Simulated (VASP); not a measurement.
```
CELL_PARAMETERS angstrom
      3.17058     0.00000     0.00000
      0.00000     3.17058     0.00000
      0.00000     0.00000     3.17058
ATOMIC_POSITIONS crystal
  In 0.50000 0.50000 0.50000
  Pd 0.00000 0.00000 0.00000
```

The numbers are results of PBE GGA, VASP's PBE PAW potentials (set 64) (plane waves; VASP), not measurements. Numerical set-up: 500 eV cut-off, 12×12×12 Γ-centred mesh, first-order Methfessel-Paxton smearing of 0.10 eV, potentials In_d Pd.

The starting cell is already compressed, with a calculated pressure of 20.1 GPa. Energy and stress use the plane-wave basis of this cell.

Problem. The ions, cell shape and volume at an external pressure of 30.0 GPa are relaxed. Which structure does the run end with?

Solution. 
```
CELL_PARAMETERS angstrom
      3.12700     0.00000     0.00000
      0.00000     3.12700     0.00000
      0.00000     0.00000     3.12700
ATOMIC_POSITIONS crystal
  In 0.50000 0.50000 0.50000
  Pd 0.00000 0.00000 0.00000
```
Space group Pm-3m (221), at a tolerance of 0.03 Å.

Problem. How do energy and volume change from the first to the last step?

Solution. The energy (σ→0) changes by +100.6 meV/atom and the volume by -4.1 %, in 4 ionic steps.

The compound is PdIn in the CsCl type structure. This run relaxes it under an external pressure of 30 GPa. Symmetry was kept, so distortions that lower it aren't found. The electron count is odd and the run is not spin-polarised, which forces a metal.
